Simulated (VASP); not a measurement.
A convergence study with VASP on MgSe (rock salt): one setting is varied, all else stays as given below, so the limit is that of these other settings. The cell's lengths are 1 % over those of the tabulated start and one atom is moved, so it is off equilibrium.

```xyz
2
Lattice="0.0000 2.7573 2.7573 2.7573 0.0000 2.7573 2.7573 2.7573 0.0000" Properties=species:S:1:pos:R:3 pbc="T T T"
Mg     0.0000     0.0000     0.0000
Se     2.8179     2.7573     2.7573
```

Level of theory: PBE GGA, VASP's PBE PAW potentials (set 64) (plane waves; VASP). The tightest run used: 1000 eV cut-off, 9×9×9 Γ-centred mesh, Gaussian smearing of 0.050 eV, potentials Mg Se.

Gaps are read on the run's mesh, which can miss a band edge.

**Question.** The settings run are ENCUT = 150; ENCUT = 200; ENCUT = 250; ENCUT = 300; ENCUT = 350; ENCUT = 400; ENCUT = 450; ENCUT = 500; ENCUT = 550; ENCUT = 600; ENCUT = 650; ENCUT = 700; ENCUT = 750; ENCUT = 800; ENCUT = 850; ENCUT = 1000. From which on does the energy per atom stay within 0.005 eV/atom of the tightest run?

**Answer.** From ENCUT = 200 on: it is off by 0.0042 there and by no more than 0.005 in any finer run, while ENCUT = 150 is off by 0.0235.
```
setting       E (eV/atom)  pressure (GPa)  largest force (eV/Å)  gap on the mesh (eV)  plane waves  difference judged (eV/atom)
------------  -----------  --------------  --------------------  --------------------  -----------  ---------------------------
ENCUT = 150       -3.7200           -3.69                 0.119                 1.835          182                       0.0235
ENCUT = 200       -3.7394           -0.95                 0.126                 1.872          283                       0.0042
ENCUT = 250       -3.7420           -0.35                 0.123                 1.873          385                       0.0015
ENCUT = 300       -3.7431           -0.25                 0.123                 1.872          531                       0.0004
ENCUT = 350       -3.7433           -0.26                 0.123                 1.872          637                       0.0003
ENCUT = 400       -3.7433           -0.27                 0.124                 1.872          775                       0.0002
ENCUT = 450       -3.7434           -0.26                 0.124                 1.872          922                       0.0002
ENCUT = 500       -3.7434           -0.25                 0.124                 1.872         1075                       0.0001
ENCUT = 550       -3.7434           -0.25                 0.124                 1.872         1247                       0.0001
ENCUT = 600       -3.7435           -0.25                 0.124                 1.872         1420                       0.0001
ENCUT = 650       -3.7435           -0.25                 0.124                 1.872         1595                       0.0001
ENCUT = 700       -3.7435           -0.25                 0.124                 1.872         1807                       0.0000
ENCUT = 750       -3.7435           -0.25                 0.124                 1.872         1980                       0.0000
ENCUT = 800       -3.7435           -0.25                 0.124                 1.872         2175                       0.0000
ENCUT = 850       -3.7435           -0.25                 0.124                 1.872         2397                       0.0000
ENCUT = 1000      -3.7435           -0.25                 0.123                 1.872         3042                       0.0000
```

Left out are rungs that failed or repeat a setting and relaxations that didn't move; long series are thinned to 24 rows.

The compound is MgSe in the rock salt structure. The cell was not relaxed at this level, it is distorted from the ideal structure.
